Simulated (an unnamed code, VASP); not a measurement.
## HfC in two plane-wave programs

One calculation is typed for both programs; each brings its own data sets. How far apart do they land? The cell is generated by rule, not measured, and may not be a known phase. The cell is taken from a series of runs on this material, whose earlier steps may have relaxed, scaled, displaced or heated it; both programs get it as it stands.

Method: plane waves, with VASP 6.6.1 beside it; PBEsol, in the unnamed code.

The structure was built from a prototype and need not be the compound's stable phase.

## 1. Starting point

It takes space group F-43m (No. 216, cubic). The conventional cell has a = 4.996 Å, b = 4.996 Å, c = 4.996 Å, α = 90.00°, β = 90.00°, γ = 90.00°. Hf has 4 C at 2.16 Å nearest. C has 4 Hf at 2.16 Å nearest. Farther neighbours are not listed.

## 2. The unnamed code: zone-centre phonons, PBEsol

The unnamed code runs on its default PAW (the set named soft_2) files.

Second derivatives magnify differences that forces hide, and they need a tight electronic threshold.

File input.yaml:

```yaml
crystal:
  lattice:
    - [0.0, 2.4979497977, 2.4979497977]
    - [2.4979497977, 0.0, 2.4979497977]
    - [2.4979497977, 2.4979497977, 0.0]
  atoms:
    - { symbol: Hf, position: [0.0, 0.0, 0.0] }
    - { symbol: C, position: [0.25, 0.25, 0.25] }
kpoints:
  mp_grid: { grid: [12, 12, 12] }
hamiltonian:
  xc: pbesol
scf:
  occupations: { method: gaussian, width: 0.01 }
output:
  eigenvalues: true
phonons:
  method: dfpt
  qmesh: [4, 4, 4]
  temperatures: { t_max: 1000, t_step: 50 }
  qpath:
    path:
      - [[0.0, 0.0, 0.0], [-0.5, -0.5, 0.0], [-0.375, -0.375, 0.25]]
      - [[-0.375, 0.0, 0.375], [0.0, 0.0, 0.0], [0.0, 0.0, 0.5], [-0.5, -0.25, 0.25], [-0.5, -0.5, 0.0]]
    npoints: 10
```

Launch:

```console
dft run input.yaml --threads 4 --pin off --max-ram 7168MiB --backend cpu --events-out ev --progress --plain --runs-dir out
```

Numbers of over 12 decimals in the logs are rounded to 6 here.

Output:

```text
Warning: phonons: the dynamical matrix that this run interpolates holds no multipole term above the dipole-dipole one, and a site of this crystal is no centre of inversion, so its interpolated transverse optical and acoustic branches and sound speeds can stay off near Gamma, and the density of states and the thermodynamics with them. What a run solves at a wave vector of phonons.qpoints, Gamma apart, where the deck admits one, is free of this, and under fd what a larger phonons.supercell samples
Engine: dft, aarch64-unknown-linux-gnu
Pseudopotentials: kind: paw
Pseudopotential: Hf, paw, valence charge 26, recommended cutoff 420 eV (normal), Hf.paw
Pseudopotential: C, paw, valence charge 4, recommended cutoff 420 eV (normal), C.paw
Functional definition: PBEsol
  exchange = pbesol_x
  correlation = pbesol_c
Crystal: 2 atoms, lattice volume = 31.173 Å³
Basis set: ecut = 420 eV, 609 PW (Γ), exchange–correlation on 48×48×48 points (8 copies of the dense FFT grid, shifted against one another)
Bands: 19, of which v1, the nominal top of the filled ones, is band 15 counted from 1 (14 counted from 0)
Symmetry: 24 space group operations
k-points: 72 of 1728 (time reversal used)
Non-local potential: Hf, projectors of the file, l = 0: 3, l = 1: 2, l = 2: 2, l = 3: 3
Non-local potential: C, projectors of the file, l = 0: 2, l = 1: 2, l = 2: 1
PAW form: soft (Blöchl's): semilocal exchange-correlation on the pseudo side does not see the compensation charge
PAW frozen core: Hf, regenerated for the run's functional, and the local potential with it (the file was generated under x = pbe(κ = 0.804, μ = 0.219515), c = pbe(β = 0.066725))
PAW frozen core: C, regenerated for the run's functional, and the local potential with it (the file was generated under x = pbe(κ = 0.804, μ = 0.219515), c = pbe(β = 0.066725))
PAW one-centre angular grid: Hf, 590 points (default); XC on 64 Gauss nodes
PAW one-centre angular grid: C, 110 points (default); XC on 64 Gauss nodes
Initial density: superposition of atomic densities (neutral atoms: chi_scale 0, normalization atom), corrected by the library's trained network
Initial wavefunctions: pseudopotential atomic-orbital guess
Functional: x = pbesol(κ = 0.804, μ = 0.123457), c = pbesol(β = 0.046)
SCF iter   1: F=—  HF=-15845.246577 eV  |F-HF|=—  |Δ(HF+E_count)|=         —  Δρ=5.42e-3  dr2=1.54e-2  ethr=1.77e-3  ⟨swp⟩=4.8  Hψ=5588  notcnv=0
preconditioner: auto → none  [insulator: Δε(μ)=0.260 eV  Ē_g=17.429 eV  σ=0.010 eV  W_gap=1.00  n_scr=14 (ndim 8)  ℏωp=35.2 eV  f_vac=0.000  D(μ)=0.00/eV (n_scr^D=0)  ε∞_Penn≈5.1]
SCF iter   2: F=—  HF=-15845.243796 eV  |F-HF|=—  |Δ(HF+E_count)|=   2.78e-3  Δρ=1.77e-3  dr2=9.43e-4  ethr=5.13e-5  ⟨swp⟩=2.0  Hψ=2502  notcnv=0
SCF iter   3: F=—  HF=-15845.243774 eV  |F-HF|=—  |Δ(HF+E_count)|=   2.16e-5  Δρ=4.81e-4  dr2=4.34e-5  ethr=3.14e-6  ⟨swp⟩=2.0  Hψ=1849  notcnv=0
SCF iter   4: F=—  HF=-15845.243788 eV  |F-HF|=—  |Δ(HF+E_count)|=   1.39e-5  Δρ=3.95e-5  dr2=1.95e-7  ethr=1.45e-7  ⟨swp⟩=2.2  Hψ=1835  notcnv=0
SCF iter   5: F=—  HF=-15845.243785 eV  |F-HF|=—  |Δ(HF+E_count)|=   2.95e-6  Δρ=2.68e-5  dr2=1.57e-7  ethr=6.51e-10  ⟨swp⟩=3.0  Hψ=2747  notcnv=0
SCF iter   6: F=—  HF=-15845.243785 eV  |F-HF|=—  |Δ(HF+E_count)|=   3.14e-7  Δρ=2.58e-6  dr2=1.39e-9  ethr=5.22e-10  ⟨swp⟩=2.2  Hψ=2463  notcnv=0
SCF iter   7: F=—  HF=-15845.243785 eV  |F-HF|=—  |Δ(HF+E_count)|=   3.27e-9  Δρ=7.58e-7  dr2=1.02e-10  ethr=4.62e-12  ⟨swp⟩=2.8  Hψ=2610  notcnv=0
SCF iter   8: F=-15845.243785 eV  HF=-15845.243785 eV  |F-HF|=3.64e-12  |Δ(HF+E_count)|=  1.46e-10  Δρ=4.72e-8  dr2=4.62e-13  ethr=1.00e-12  ⟨swp⟩=6.4  Hψ=7036  notcnv=0
SCF 1 converged in 8 iterations: F = -15845.243785 eV  dr2 = 4.62e-13
  greatest PAW one-centre occupation: 0.998 electrons in one spin orbital (limit 2), on the Hf atom at site 0 (counted from 0), in its partial waves of l = 0
Initial density: read from a saved state, or passed on in memory by an earlier SCF of this step, an earlier step, the calling program or the single point that the run made first
iter 1 solved again at ethr=3.15e-8 eV; its pass at ethr=3.10e-3 eV (dr2=9.44e-6 eV) is discarded
SCF iter   1: F=—  HF=-15845.243786 eV  |F-HF|=—  |Δ(HF+E_count)|=         —  Δρ=5.95e-7  dr2=1.59e-10  ethr=3.15e-8  ⟨swp⟩=3.3  Hψ=9754  notcnv=0
eigensolver tolerance schedule: the retry pair's looser diagonalisation over-reported the residual by 59329.77 of it (diagonalisation noise at 1.52 of the residual, at the tolerance the schedule requests for it); recorded, not acted on — ethr = c·dr2/N_el stays at c = 1.0e-1
preconditioner: auto → none  [insulator: Δε(μ)=0.185 eV  Ē_g=17.444 eV  σ=0.010 eV  W_gap=1.00  n_scr=14 (ndim 8)  ℏωp=35.2 eV  f_vac=0.000  D(μ)=0.00/eV (n_scr^D=0)  ε∞_Penn≈5.1]
[...]
SCF iter   4: F=-15845.243785 eV  HF=-15845.243785 eV  |F-HF|=3.27e-11  |Δ(HF+E_count)|=  1.64e-11  Δρ=2.66e-7  dr2=3.41e-11  ethr=1.00e-12  ⟨swp⟩=4.5  Hψ=15756  notcnv=0
SCF 3 converged in 4 iterations: F = -15845.243785 eV  dr2 = 3.41e-11
NSCF: frozen V_eff on 280 k-points
NSCF: frozen V_eff on 280 k-points
[...]
NSCF: frozen V_eff on 1020 k-points
DFPT response loops at q = (0.25, -0.5, -0.25) (fractional): mixed as the last ones told, above
SCF converged after 8 iterations
Free energy (F): -15845.243785 eV
Harris-Foulkes:  -15845.243785 eV  (|F-HF|=3.64e-12)
Internal energy: -15845.243785 eV  (E = F + TS)
E sigma→0 (E₀):  -15845.243785 eV
Fermi energy:    15.230142 eV
--- Per-component energies (eV) ---
  E_band       = -28.439087
  E_kinetic    = 512.352747
  E_local      = -5757.869576  (includes V_loc(G=0)·N_el)
  E_nonlocal   = -1210.484010
  E_hartree    = 2670.668173
  E_xc         = -345.486313
  E_vxc        = -325.364463  (∫ρ·V_xc dr)
  E_paw        = -6902.949332  (= ΣΔE_a)
  E_vpaw       = 1411.589814  (= ΣTr[D̂ρ^β])
  E_aug_tail   = 0.000006  (compensation charges beyond the density's cutoff)
  E_ewald      = -4812.747670
  E_core_change = 1.272192  (= ΣΔE_core)
  E_smearing   = -0.000000  (= −TS)
  E_closure    = 0.000000  (closes the sum)
  Σ components = -15845.243785   (vs F -15845.243785, Δ=0.00e0)
--- Band table (eV; the first three rows and the last of 72) ---
  k-point 0: bands = [... 11 lower, 4.8206, 12.7610, 12.7610, 12.7610, 18.5001, 18.7280, 18.7280, 24.3988]
  k-point 1: bands = [... 11 lower, 4.8903, 12.5931, 12.8219, 12.8219, 18.6247, 18.6247, 18.8454, 24.1874]
  k-point 2: bands = [... 11 lower, 5.1103, 12.2402, 12.9784, 12.9784, 18.4410, 18.4410, 19.6447, 23.7808]
  k-point 71: bands = [... 11 lower, 6.8287, 12.1731, 13.0980, 15.1377, 15.3226, 18.6849, 20.2732, 21.6646]
--- Phonons (Γ-DFPT): 2 representative perturbations + reference (Σ response iterations 6) ---
  ASR residual: 4.043e-5 → 0.000e0 eV/Å²; symmetrization residual: 3.198e-7 eV/Å²
  ASR residual per site (eV/Å²): 4.04e-5 1.59e-5
  Γ frequencies (cm⁻¹): 0.00 0.00 0.00 558.14 558.14 558.14
  Unit cell's response to a homogeneous field, on a k mesh of 16×16×16: 1 representative field direction (Σ response iterations 7)
  ε∞ (high-frequency dielectric tensor):
       21.272018     0.000000    -0.000000
       -0.000000    21.272018    -0.000000
        0.000000    -0.000000    21.272018
  ε⁰ (static dielectric tensor): not given — the deck does not say what the cell's rigid motions are, and on a molecule in a box or a wire the rigid rotations would enter the sum over the modes at Γ. For a crystal or a slab, whose only rigid motions are the translations, set phonons.rigid_motions: translations.
  Born effective charges Z* (e; rows j = field, columns β = displacement):
    site 0:
         4.15731    0.00000    0.00000
        -0.00000    4.15731    0.00000
        -0.00000   -0.00000    4.15731
    site 1:
        -4.15731   -0.00000   -0.00000
         0.00000   -4.15731   -0.00000
         0.00000    0.00000   -4.15731
  Z* charge neutrality: 2.742e-5 e pre-enforcement
  k-mesh period / interband length: 56.5 Å / 3.59 Å = 15.75 at k = (0.0000, 0.4375, 0.4375), direct gap 0.604 eV — 14 or more, which is no proof of convergence
  optical modes at Γ without the LO–TO term, one row a degenerate level:
      ω (cm⁻¹)  modes    IR ((D/Å)²/amu)
        558.14      3           106.2951
  optical modes at Γ + LO–TO along q̂ = [1.0000, 0.0000, 0.0000]:
      ω (cm⁻¹)  modes    IR ((D/Å)²/amu)
        558.14      2            70.8634
        652.29      1            35.4317
  optical modes at Γ + LO–TO along q̂ = [0.0000, 1.0000, 0.0000]:
      ω (cm⁻¹)  modes    IR ((D/Å)²/amu)
        558.14      2            70.8634
        652.29      1            35.4317
  optical modes at Γ + LO–TO along q̂ = [0.0000, 0.0000, 1.0000]:
      ω (cm⁻¹)  modes    IR ((D/Å)²/amu)
        558.14      2            70.8634
        652.29      1            35.4317
--- Phonons (arbitrary-q DFPT): 8 irreducible q on the 4×4×4 mesh ---
  q = [0.0000, 0.0000, 0.0000] (star 1, of the zone-centre solve; hermiticity 4.96e-8, symmetrization 5.62e-13): -0.00 0.00 0.00 558.14 558.14 558.14
  q = [0.0000, 0.0000, 0.2500] (star 8, 2 solved perturbations on 936 of 1728 k-point pairs; hermiticity 1.64e-8, symmetrization 2.23e-9): 48.94 48.94 133.41 547.62 547.62 677.50
  q = [0.0000, 0.0000, -0.5000] (star 4, 2 solved perturbations on 476 of 1728 k-point pairs; hermiticity 7.17e-6, symmetrization 2.43e-6): 76.55 76.55 190.77 539.26 539.26 667.22
  q = [0.0000, 0.2500, 0.2500] (star 6, 4 solved perturbations in 1608 linear systems a pass and spin channel, the states on 510 of 1728 k-point pairs; hermiticity 4.67e-8, symmetrization 2.15e-8): 82.08 82.08 132.95 507.73 507.73 682.02
  q = [0.0000, 0.2500, -0.5000] (star 24, 4 solved perturbations in 5328 linear systems a pass and spin channel, the states on 1728 of 1728 k-point pairs; hermiticity 2.11e-8, symmetrization 1.32e-9): 105.77 130.98 179.35 499.32 513.15 667.32
  q = [0.0000, 0.2500, -0.2500] (star 12, 4 solved perturbations in 2892 linear systems a pass and spin channel, the states on 936 of 1728 k-point pairs; hermiticity 4.35e-6, symmetrization 2.17e-6): 79.62 130.76 166.64 514.89 520.42 662.95
  q = [0.0000, -0.5000, -0.5000] (star 3, 4 solved perturbations in 886 linear systems a pass and spin channel, the states on 280 of 1728 k-point pairs; hermiticity 4.37e-8, symmetrization 2.46e-8): 129.24 129.24 192.28 459.10 459.10 677.57
  q = [0.2500, -0.5000, -0.2500] (star 6, 4 solved perturbations in 1544 linear systems a pass and spin channel, the states on 510 of 1728 k-point pairs; hermiticity 2.79e-5, symmetrization 2.61e-6): 140.68 147.19 176.92 462.89 505.28 656.80
  sum rule: each row above includes the acoustic sum rule's correction from the zone centre's row sums; it moved no ω² by more than (0.60 cm⁻¹)²
  mesh force constants: q→R imaginary residual 1.25e-18; ASR residual 4.043e-5 → 0.000e0 eV/Å²; symmetrization residual 1.421e-14 eV/Å²
  interpolated dispersion: 63 rows × 6 modes
  density of states and harmonic sums: on the 24×24×24 q-mesh, interpolated from the force constants of a 4×4×4 supercell (with the dipole–dipole term)
  largest difference from the sums on the solved wave vectors: F 1.18e-2 eV, S 1.59e-5 and C_V 4.00e-6 eV/K
  zero-point energy: 0.127982 eV/cell   skipped modes (ω ≤ 0): 3   left out of the sums: 3.62e-5 of the cell's modes: C_V's classical limit lies that fraction below 3 k_B per atom; for a crystal, a wire or a layer, F and S can be off by more, and a phonons.interpolated_qmesh denser along its periods is the remedy for the sampling
```

Wall time 4.2 min (4 threads of Arm Neoverse V2, shared host).

(Continued in part 2 of 2.)

[Lines on the potential files, build, host, timing and source positions are cut from VASP's logs without a mark.]

[Logs are printed without paths, hosts, clocks, repeated set-up lines and the standing remarks that a program may print on its own settings, such as how far it seeks lower states.]

[Hosts, paths, dates, database ids (printed as entryN), source tags and the programs' standing remarks are cut or masked in the printed files.]

[VASP runs that did not converge can be left out without a line of their own.]
